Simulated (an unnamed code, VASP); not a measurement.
# Te2W: VASP beside the unnamed code

One calculation is typed for both programs; each brings its own data sets. How far apart do they land? The cell is taken from a series of runs on this material, whose earlier steps may have relaxed, scaled, displaced or heated it; both programs get it as it stands.

Calculated with the unnamed code; plane waves, with VASP 6.6.1 beside it; PBEsol.

## 1. The structure

The cell holds 3 atoms: 1 W and 2 Te. Cell: a = 3.635 Å, b = 3.635 Å, c = 31.000 Å, α = 90.0°, β = 90.0°, γ = 120.0°. Vacuum lies along c.

## 2. The unnamed code: zone-centre phonons, PBEsol, pair 1

The unnamed code runs on its PAW soft_1 files.

Second derivatives magnify differences that forces hide, and they need a tight electronic threshold.

File input.yaml:

```yaml
crystal:
  lattice:
    - [3.6350720568, 0.0, 0.0]
    - [-1.8175360284, 3.1480647458, 0.0]
    - [0.0, 0.0, 31.0]
  atoms:
    - { symbol: W, position: [0.3333333333, 0.6666666667, 0.3225806452] }
    - { symbol: Te, position: [0.6666666667, 0.3333333333, 0.3792427984] }
    - { symbol: Te, position: [0.6666666667, 0.3333333333, 0.265918492] }
  periodic: [true, true, false]
kpoints:
  mp_grid: { grid: [9, 9, 1] }
hamiltonian:
  xc: pbesol
  pseudopotentials: { kind: paw, paw: { folder: soft_1 }, xc_functional: pbe }
scf:
  occupations: { method: fixed }
output:
  eigenvalues: true
phonons:
  method: dfpt
```

Run with:

```
$ dft run input.yaml --threads 4 --pin off --max-ram 16384MiB --backend cpu --events-out ev --progress --plain --runs-dir out
```

Numbers of over 12 decimals in the logs are rounded to 6 here.

The log of the run:

```text
Warning: crystal.symmetry: narrowed to the stabiliser of the run's FFT grids — unitary ops 12 → 6. A phonons.method: dfpt run fills in the rows of the dynamical matrix that it does not solve by its symmetry operations, which is exact only for operations that map its FFT grids onto themselves: filled in by any other, the frequencies could depend on the order in which like atoms are typed, or, by more than the grids' own error, on where the crystal sits among the grids' points. Excluded: 6 operations. The run can therefore solve more perturbations, solve them on more k-points, or both, and cost more. [rest of the remark cut]
Engine: dft, aarch64-unknown-linux-gnu
Pseudopotentials: kind: paw
Pseudopotential: W, paw, valence charge 14, recommended cutoff 420 eV (normal), soft_1/W.paw
Pseudopotential: Te, paw, valence charge 16, recommended cutoff 420 eV (normal), soft_1/Te.paw
Functional definition: PBEsol
  exchange = pbesol_x
  correlation = pbesol_c
Crystal: 3 atoms, lattice volume = 354.747 Å³
Basis set: ecut = 420 eV, 6823 PW (Γ), exchange–correlation on 50×50×432 points (8 copies of the dense FFT grid, shifted against one another)
Bands: 28, of which v1, the nominal top of the filled ones, is band 23 counted from 1 (22 counted from 0)
Symmetry: 12 space group operations
k-points: 25 of 81 (irreducible under 2 space group operations, time reversal used)
Non-local potential: W, projectors of the file, l = 0: 3, l = 1: 2, l = 2: 2, l = 3: 1
Non-local potential: Te, projectors of the file, l = 0: 2, l = 1: 2, l = 2: 2, l = 3: 1
PAW form: soft (Blöchl's): semilocal exchange-correlation on the pseudo side does not see the compensation charge
PAW frozen core: W, regenerated for the run's functional, and the local potential with it (the file was generated under x = pbe(κ = 0.804, μ = 0.219515), c = pbe(β = 0.066725))
PAW frozen core: Te, regenerated for the run's functional, and the local potential with it (the file was generated under x = pbe(κ = 0.804, μ = 0.219515), c = pbe(β = 0.066725))
PAW one-centre angular grid: W, 590 points (default); XC on 64 Gauss nodes
PAW one-centre angular grid: Te, 590 points (default); XC on 64 Gauss nodes
Initial density: superposition of atomic densities (neutral atoms: chi_scale 0, normalization atom)
Initial wavefunctions: pseudopotential atomic-orbital guess
Functional: x = pbesol(κ = 0.804, μ = 0.123457), c = pbesol(β = 0.046)
SCF iter   1: F=—  HF=-24061.232804 eV  |F-HF|=—  |Δ(HF+E_count)|=         —  Δρ=1.35e-2  dr2=1.81e0  ethr=3.10e-3  ⟨swp⟩=7.4  Hψ=3642  notcnv=0  defer=71
preconditioner: auto → Resta (q_TF=auto, 1.941 Å⁻¹)  ε∞=2.2  [insulator: Δε(μ)=0.617 eV  Ē_g=7.541 eV  n_scr=18 (ndim 8)  ℏωp=8.4 eV  f_vac=0.748  ε∞_Penn≈2.2  vacuum switching on, ρ_ref=4.1e-3 e/Å³]
SCF iter   2: F=—  HF=-24061.017754 eV  |F-HF|=—  |Δ(HF+E_count)|=   2.15e-1  Δρ=1.13e-2  dr2=1.02e0  ethr=3.10e-3  ⟨swp⟩=4.1  Hψ=1381  notcnv=0  defer=65
SCF iter   3: F=—  HF=-24060.894518 eV  |F-HF|=—  |Δ(HF+E_count)|=   1.23e-1  Δρ=5.01e-3  dr2=2.17e-1  ethr=2.22e-3  ⟨swp⟩=3.8  Hψ=1134  notcnv=0  defer=75
SCF iter   4: F=—  HF=-24060.863551 eV  |F-HF|=—  |Δ(HF+E_count)|=   3.10e-2  Δρ=2.06e-3  dr2=2.57e-2  ethr=4.73e-4  ⟨swp⟩=2.7  Hψ=1177  notcnv=0  defer=73
SCF iter   5: F=—  HF=-24060.860277 eV  |F-HF|=—  |Δ(HF+E_count)|=   3.27e-3  Δρ=4.85e-4  dr2=9.41e-4  ethr=5.58e-5  ⟨swp⟩=3.3  Hψ=1259  notcnv=0  defer=75
SCF iter   6: F=—  HF=-24060.860426 eV  |F-HF|=—  |Δ(HF+E_count)|=   1.49e-4  Δρ=9.49e-5  dr2=7.57e-5  ethr=2.05e-6  ⟨swp⟩=3.0  Hψ=1294  notcnv=0  defer=75
SCF iter   7: F=—  HF=-24060.860419 eV  |F-HF|=—  |Δ(HF+E_count)|=   7.13e-6  Δρ=1.47e-5  dr2=2.35e-6  ethr=1.65e-7  ⟨swp⟩=3.1  Hψ=1123  notcnv=0  defer=74
SCF iter   8: F=—  HF=-24060.860501 eV  |F-HF|=—  |Δ(HF+E_count)|=   8.15e-5  Δρ=4.03e-6  dr2=1.64e-7  ethr=5.11e-9  ⟨swp⟩=3.3  Hψ=1452  notcnv=0  defer=74
SCF iter   9: F=—  HF=-24060.860501 eV  |F-HF|=—  |Δ(HF+E_count)|=   2.96e-8  Δρ=9.81e-7  dr2=4.64e-9  ethr=3.56e-10  ⟨swp⟩=3.7  Hψ=1449  notcnv=0  defer=73
SCF iter  10: F=—  HF=-24060.860501 eV  |F-HF|=—  |Δ(HF+E_count)|=   1.31e-9  Δρ=2.15e-7  dr2=3.71e-10  ethr=1.01e-11  ⟨swp⟩=3.4  Hψ=1540  notcnv=0  defer=73
SCF iter  11: F=-24060.860501 eV  HF=-24060.860501 eV  |F-HF|=1.16e-10  |Δ(HF+E_count)|=  2.29e-10  Δρ=7.90e-8  dr2=3.03e-11  ethr=1.00e-12  ⟨swp⟩=27.9  Hψ=7940  notcnv=0
SCF 1 converged in 11 iterations: F = -24060.860501 eV  dr2 = 3.03e-11
  greatest PAW one-centre occupation: 0.999 electrons in one spin orbital (limit 2), on the W atom at site 0 (counted from 0), in its partial waves of l = 0
DFPT response loops at Γ: preconditioner auto → none (the input reference at scf.mixing.eps_inf says where Resta's filter doesn't serve); β = 0.50; Broyden in place of MSR1
SCF converged after 11 iterations
Free energy (F): -24060.860501 eV
Harris-Foulkes:  -24060.860501 eV  (|F-HF|=1.16e-10)
Internal energy: -24060.860501 eV  (E = F + TS)
E sigma→0 (E₀):  -24060.860501 eV
Fermi energy:    -4.915798 eV
--- Per-component energies (eV) ---
  E_band       = -1411.086558
  E_kinetic    = 766.618550
  E_local      = -103581.055336  (includes V_loc(G=0)·N_el)
  E_nonlocal   = 115.503346
  E_hartree    = 51340.522623
  E_xc         = -507.750224
  E_vxc        = -433.469457  (∫ρ·V_xc dr)
  E_paw        = -17640.129968  (= ΣΔE_a)
  E_vpaw       = -959.729172  (= ΣTr[D̂ρ^β])
  E_aug_tail   = 0.000310  (compensation charges beyond the density's cutoff)
  E_ewald      = 45444.458718
  E_core_change = 0.971480  (= ΣΔE_core)
  E_smearing   = -0.000000  (= −TS)
  E_closure    = -0.000000  (closes the sum)
  Σ components = -24060.860501   (vs F -24060.860501, Δ=0.00e0)
--- Band table (eV; the first three rows and the last of 25) ---
  k-point 0: bands = [... 19 lower, -6.4652, -5.9732, -5.9732, -5.1137, -2.0032, -2.0032, -1.6803, -1.6803, ... 1 higher]
  k-point 1: bands = [... 19 lower, -6.7963, -6.2052, -5.7860, -5.1853, -2.4652, -2.4160, -1.9960, -1.7868, ... 1 higher]
  k-point 2: bands = [... 19 lower, -6.6922, -6.4414, -5.9565, -5.5276, -3.0962, -2.6129, -2.6030, -1.3754, ... 1 higher]
  k-point 24: bands = [... 19 lower, -7.7522, -7.3697, -6.0973, -5.4260, -3.3677, -3.2061, -2.5214, -1.0075, ... 1 higher]
--- Phonons (Γ-DFPT): 6 representative perturbations + reference, on 25 of 81 k-points (Σ response iterations 24) ---
  ASR residual: 1.338e-4 → 0.000e0 eV/Å²; symmetrization residual: 5.405e-5 eV/Å²
  The last average, over the group as it would stand without the narrowing to the FFT grids, took up to 4.150e-6 eV/Å² of the zone centre's force constants
  ASR residual per site (eV/Å²): 1.34e-4 4.87e-5 5.66e-5
  Γ frequencies (cm⁻¹): 0.00 0.00 0.00 119.52 119.52 178.11 192.59 192.59 239.12
  non-analytic LO–TO correction: not included (Born effective charges unavailable; polar crystals: no LO–TO splitting at Γ)
```

The job ended after 53 s (4 threads of Arm Neoverse V2, shared host; peak memory 1.3 GiB).

In the SCF lines HF is the Harris–Foulkes energy and dr2 the Hartree energy of the density residual, in eV; the loop may stop once dr2 is under the threshold and the program's other checks hold. Hψ counts applications of the Hamiltonian.

(Part 1 of 3 ends here.)

[Lines on the potential files, build, host, timing and source positions are cut from VASP's logs without a mark.]

[Logs are printed without paths, hosts, clocks, repeated set-up lines and the standing remarks that a program may print on its own settings, such as how far it seeks lower states.]

[Hosts, paths, dates, database ids (printed as entryN), source tags and the programs' standing remarks are cut or masked in the printed files.]

[VASP runs that did not converge can be left out without a line of their own.]
